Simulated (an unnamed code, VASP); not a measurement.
# Al2O3 (amorphous Al2O3): VASP beside the unnamed code, part 2 of 2

One calculation is typed for both programs; each brings its own data sets. How far apart do they land? Of the first pair: The structure shown is the start of the unnamed-code relaxation below; VASP solves that cell, so the two are compared at the walk's first step.

VASP 6.6.1 and the unnamed code.

So far: The structure; the unnamed code: relaxation, PBE; VASP: single point, PBE, start cell, pair 1.

## (3) VASP: single point, PBE, start cell, pair 1 (continued)

Level of this step: PBE; plane waves and PAW (Al, O) (VASP).

Numbers of over 12 decimals in the logs are rounded to 6 here.

Parts of OUTCAR (step 3):

```text
  Total        8.4347589     24.9699244     23.1935802      6.6184983     -0.5839067     -7.9346542
  in kB        6.9493015     20.5724357     19.1089260      5.4529052     -0.4810741     -6.5372710
  external PRESSURE =      15.5435544 kB  Pullay stress =       0.0000000 kB

  FREE ENERGIE OF THE ION-ELECTRON SYSTEM (eV)
  ---------------------------------------------------
  free  energy   TOTEN  =     -1134.8125522716 eV

  energy  without entropy=    -1134.8125522716  energy(sigma->0) =    -1134.81255227

[... 3 further parts left out ...]
[key lines of the parts left out:]
E-fermi :   4.5814
```

The run ends at a pressure of 1.55 GPa, with forces up to 1.4 eV/Å.

## (4) Side by side

Known differences besides the potentials themselves: fixed occupations in the unnamed code, narrow Gaussian smearing in VASP; the cutoff is 420 eV in the unnamed code and 520 eV in VASP (PREC = Accurate, projectors in real space). Total energies have different zeros and are not compared.

Forces on 10 of the 155 atoms, those with the largest forces and the largest differences (eV/Å; atoms numbered as in POSCAR):

```tsv
atom	unnamed code x, y, z	VASP x, y, z
Al6	0.247, 0.033, -0.010	0.220, 0.059, -0.028
Al18	0.311, -0.300, 0.071	0.287, -0.300, 0.107
Al25	0.281, -0.327, 0.444	0.247, -0.310, 0.474
O80	-0.122, -0.067, -1.307	-0.107, -0.074, -1.337
O89	1.075, 0.003, -0.742	1.094, 0.001, -0.754
O111	-0.190, -1.042, -0.386	-0.194, -1.059, -0.393
O120	-1.219, -0.137, 0.151	-1.240, -0.139, 0.160
O125	0.450, 0.413, 1.225	0.457, 0.415, 1.239
O126	-0.048, 0.921, 0.694	-0.064, 0.933, 0.704
O133	-0.159, -1.014, -0.492	-0.159, -1.022, -0.496
```

The forces differ by 12 meV/Å r.m.s., which is 3.2 % of the r.m.s. force of 0.382 eV/Å (both taken over all components).

## (5) the unnamed code: relaxation, PBE

This run makes the geometry at which the two programs are then compared. The cell compared in this pair holds 1896.74 Å³, against 1944.65 Å³ for the pair before.

The structure compared here is the end of the unnamed-code relaxation.

This is the run of step 2 again, met here at its other cell.

## (6) VASP: single point, PBE, relaxed cell, pair 2

The same cell, functional and mesh now go to VASP, with its own data sets.

INCAR

```
SYSTEM = Al2O3
PREC = Accurate
ENCUT = 600
EDIFF = 1E-06
NELM = 120
ISMEAR = 0
SIGMA = 0.01
LREAL = Auto
ALGO = Normal
GGA = PE
NBANDS = 480
LORBIT = 11
LWAVE = .FALSE.
LCHARG = .FALSE.
ISIF = 2
LASPH = .TRUE.
GGA_COMPAT = .FALSE.
EFERMI = MIDGAP
NCORE = 4
```

POSCAR

```
Al2O3
1.0
   12.2464000000     -0.0189410000     -0.1412220000
   -0.0189410000     12.4020470000     -0.1467460000
   -0.1412220000     -0.1467460000     12.4917600000
Al O
62 93
Direct
    0.3121900000      0.6726200000      0.0156300000
    0.8542400000      0.9300900000      0.4688900000
    0.1909800000      0.5906300000      0.8165700000
    0.4374300000      0.8801900000      0.5300500000
    0.0274300000      0.7542700000      0.6827300000
    0.5707100000      0.3498900000      0.9459500000
    0.9418100000      0.8288000000      0.8921300000
    0.0556900000      0.5800000000      0.4760900000
    0.2530800000      0.2387500000      0.4132600000
    0.8435500000      0.2491400000      0.2435400000
    0.4310400000      0.9269700000      0.2597600000
    0.6264400000      0.7062500000      0.5784800000
    0.1917500000      0.0542600000      0.1756700000
    0.2100400000      0.2180900000      0.9792000000
    0.4441400000      0.4339000000      0.4896700000
    0.0785200000      0.3224300000      0.5689900000
    0.3228800000      0.0085300000      0.9702100000
    0.9391000000      0.0305400000      0.1683400000
    0.1884400000      0.8542500000      0.5310800000
    0.7845400000      0.8823800000      0.7396800000
    0.6099400000      0.5474700000      0.3500900000
    0.5833100000      0.7254800000      0.7848800000
    0.6211300000      0.3063500000      0.3402500000
    0.4010000000      0.6598500000      0.2450900000
    0.7506400000      0.9282400000      0.0210500000
    0.2723300000      0.0048000000      0.3969100000
    0.0471600000      0.1740500000      0.7651900000
    0.4673600000      0.1979100000      0.4763500000
    0.0754500000      0.4162100000      0.2768400000
    0.2406000000      0.1163000000      0.6174000000
[... 119 atom lines left out ...]
    0.8211200000      0.4122500000      0.5121200000
    0.7066100000      0.3949100000      0.9264300000
    0.5936600000      0.3452100000      0.2117100000
    0.0780800000      0.5065700000      0.8571000000
    0.7410300000      0.6040200000      0.5902700000
    0.3343000000      0.1522700000      0.9429800000
```

KPOINTS

```
Automatic mesh
0
Gamma
1 1 1
0 0 0
```

Potentials, in the order of the species: Al and O (PBE family, release 64).

On the command line:

```
mpirun -np 16 vasp_gam
```

What it wrote:

```text
[... set-up lines as in an earlier step ...]
 entering main loop
       N       E                     dE             d eps       ncg     rms          rms(c)
DAV:   1     0.689005813996E+04    0.68901E+04   -0.46417E+05   968   0.169E+03
DAV:   2    -0.655867527036E+03   -0.75459E+04   -0.72772E+04  1208   0.375E+02
DAV:   3    -0.129845569716E+04   -0.64259E+03   -0.63807E+03  1120   0.115E+02
DAV:   4    -0.131139015782E+04   -0.12934E+02   -0.12880E+02  1144   0.178E+01
[...]
DAV:  16    -0.113898190960E+04    0.12498E-04   -0.14868E-04  1144   0.368E-02    0.193E-02
DAV:  17    -0.113898190686E+04    0.27389E-05   -0.74659E-05  1152   0.176E-02    0.900E-03
DAV:  18    -0.113898190716E+04   -0.30244E-06   -0.91876E-06  1096   0.520E-03
   1 F= -.11389819E+04 E0= -.11389819E+04  d E =0.000000E+00
```

Parts of OUTCAR (step 6):

```text
  FREE ENERGIE OF THE ION-ELECTRON SYSTEM (eV)
  ---------------------------------------------------
  free  energy   TOTEN  =     -1138.9819071637 eV

  energy  without entropy=    -1138.9819071637  energy(sigma->0) =    -1138.98190716

[... 1 part as in an earlier step ...]
```

The run ends at a pressure of -0.30 GPa, with forces up to 0.057 eV/Å.

## (7) Comparison

What differs besides the data sets and the points named for the pairs above, as far as they apply: the cutoff is 420 eV in the unnamed code and 600 eV in VASP (PREC = Accurate, projectors in real space). Total energies have different zeros and are not compared.

The two programs side by side:

```tsv
quantity	unnamed code	VASP	difference
pressure (GPa)	-0.01	-0.30	+0.28
gap on the k mesh (eV)	3.141	3.124	+0.017
```

The largest component of a force difference here is 35 meV/Å. A gap on the mesh is an upper bound, since the band edges may lie between its points.

## (8) Outcome

```json
{"r.m.s. force difference (single point, PBE, start cell, pair 1)": "3.2 % of the r.m.s. force", "difference in gap on the k mesh (single point, PBE, relaxed cell, pair 2)": "0.017 eV", "r.m.s. force difference (single point, PBE, relaxed cell, pair 2)": "10 meV/Å"}
```

**Reading.** The r.m.s. force difference is 3.2 % of the r.m.s. force (single point, PBE, start cell, pair 1), beyond the 3 % picked in this series as the mark of a large difference. What causes the difference of the single point, PBE, start cell, pair 1 pair stays open here. Such differences can come from data sets, numerical settings and the points named under the comparisons, not from the functional's error against experiment.

[Lines on the potential files, build, host, timing and source positions are cut from VASP's logs without a mark.]

[Logs are printed without paths, hosts, clocks, repeated set-up lines and the standing remarks that a program may print on its own settings, such as how far it seeks lower states.]

[Hosts, paths, dates, database ids (printed as entryN), source tags and the programs' standing remarks are cut or masked in the printed files.]

[VASP runs that did not converge can be left out without a line of their own.]
